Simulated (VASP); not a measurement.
Set up this calculation in VASP 6.6.1, as the native input.

* Task: relaxation of the atoms
* Functional: PBEsol
* Potentials or basis: VASP PAW PBE potentials, release 64 (Zr_sv, B, F)
* Cutoff: 520 eV
* k mesh: 8 × 8 × 8
* Occupations: gaussian, width 0.05 eV
* Spin: no spin polarisation
* Further INCAR settings: ALGO = Fast; EDIFF = 1e-07; IBRION = 2; EDIFFG = -0.005; NSW = 60

The structure of ZrBF lies in POSCAR:

```
ZrBF
1.0
    2.3455777900     -2.2092715300      0.0000000000
    2.3455777900      2.2092715300      0.0000000000
   -0.2446808200      0.0000000000      3.1654655600
Zr B F
1 1 1
Direct
    0.4170000000      0.4170000000      0.5440000300
    0.0000000000      0.0000000000      0.0000000000
    0.5740000000      0.5740000000      0.3650000100
```

The cell was built by a generator and needn't be a form met in nature.

These files were run (other wordings do the same):

INCAR

```
SYSTEM = ZrBF
ALGO = Fast ; EDIFF = 1E-7
EDIFFG = -0.005 ; ENCUT = 520
GGA = PS ; IBRION = 2
ISIF = 2 ; ISMEAR = 0
LASPH = .True. ; LCHARG = .False.
LREAL = .False. ; LWAVE = .False.
NELM = 80 ; NSW = 60
PREC = Accurate ; SIGMA = 0.05
```

KPOINTS

```
k-points
0
Gamma
  8 8 8
  0 0 0
```

Potentials or basis: VASP PAW PBE potentials, release 64 (Zr_sv, B, F).

Launch:

```bash
$ cat potpaw_PBE.64/Zr_sv/POTCAR potpaw_PBE.64/B/POTCAR potpaw_PBE.64/F/POTCAR > POTCAR
$ mpirun -np 1 vasp_std > vasp.out
```

Results of the run:

```json
{
 "Energy gained by relaxing": "25638.9 meV/atom",
 "Ionic steps": "46",
 "Pressure after relaxing": "34.6 GPa",
 "Largest force after relaxing": "0.003 eV/Å",
 "Band gap on the k mesh": "0.61 eV, indirect (least direct gap 0.65 eV)"
}
```

Caveat: the pressure on the cell as given is tens of GPa; the PAW data sets were made with another functional, which shifts forces and pressure a little.

Run time: 35 min on 1 thread of Intel(R) Xeon(R) Platinum 8488C (Sapphire Rapids), on a shared host, peak memory 0.3 GiB.
